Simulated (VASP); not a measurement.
A 71-atom supercell of TiO₂ (rutile) holds Ti vacancy in charge state +2. It is relaxed twice, once without spin polarisation (0 μB, so no open-shell singlet can form) and once with the total moment held at 2 μB. Calculation: PBE GGA, VASP's PBE PAW potentials (set 64) (plane waves; VASP). Numerical set-up: PREC = Normal, LREAL = Auto, ISYM = 0, NELECT = 378.0, EDIFF = 1E-5, 400 eV cut-off, 1×1×1 Γ-centred mesh, Gaussian smearing of 0.050 eV, potentials Ti O.

The cell is charged, with a uniform compensating background. The supercell is sampled at Γ alone, which is coarse: total energies, pressure and levels can be off, energies of defects by several tenths of an eV.

**Question.** Which of the two states lies lower in these runs, by how much, and does that settle the order?

**Answer.** The state with 0 μB lies lower, by 0.08 eV. That is less than the error that sampling at Γ alone can bring, so the order isn't settled: it needs a denser mesh or a larger cell.

The cell is a supercell with a defect, built from TiO2 (rutile).
